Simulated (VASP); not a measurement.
## Hf2Pd5 (a cell with a defect): single point with PBE

The system is Hf2Pd5 (a cell with a defect).

```xyz
7
Lattice="-2.0384 6.0824 3.9151 4.0095 -0.0087 -0.0203 2.0210 1.9888 -3.8666" Properties=species:S:1:pos:R:3 pbc="T T T"
Hf    0.1197    7.8259    0.0715
Hf    0.0275    4.1633    0.2308
Pd    2.0209    3.6701   -1.5143
Pd   -0.0404    5.9708    2.0653
Pd    4.0548    1.8543   -1.8339
Pd    1.8441    4.0653    2.0164
Pd    2.0048    6.0421   -0.0186
```

The cell was built by a generator and needn't be a form met in nature.

```
Program                : VASP 6.6.1
Task                   : single point
Functional             : PBE
Potentials or basis    : VASP PAW PBE potentials, release 64 (Hf_pv, Pd)
Cutoff                 : 520 eV
k mesh                 : 2 × 4 × 4, shifted
Occupations            : fermi-dirac, width 0.05 eV
Spin                   : no spin polarisation
Dipole correction      : no
Further INCAR settings : ALGO = Fast; EDIFF = 1e-06; NBANDS = 44; ISYM = 0
```

```yaml
Pressure: 7.6 GPa
Largest_force: 2.507 eV/Å
Band_gap_on_the_k_mesh: none (metal or under the smearing width)
```

Forces on the atoms (eV/Å):
```
Hf  -0.947  2.051  1.086
Hf  -0.935 -1.984 -1.163
Pd   0.068  0.795 -0.797
Pd   0.263  1.629 -0.121
Pd  -0.025  0.074  0.375
Pd   1.811 -1.586 -0.594
Pd  -0.234 -0.980  1.214
```

Stress tensor (GPa, compression positive):
```
 9.16 -1.31  0.06
-1.31  5.47  0.17
 0.06  0.17  8.21
```

Levels at points of the mesh, in eV from the Fermi level:
| k point | band 33 | band 34 | band 35 | band 36 | band 37 | band 38 |
| --- | --- | --- | --- | --- | --- | --- |
| (0.25, 0.12, 0.12) | -1.17 | -0.50 | 0.26 | 0.70 | 1.18 | 1.36 |

It took 2.7 min on 1 thread of Intel(R) Xeon(R) Platinum 8375C CPU @ 2.90GHz (Ice Lake), on a shared host, peak memory 0.26 GiB.

Caveat: the k mesh is coarse (spacing up to 0.44 Å⁻¹), so the values aren't converged. Spin-orbit coupling is left out, which matters for the levels of Hf.
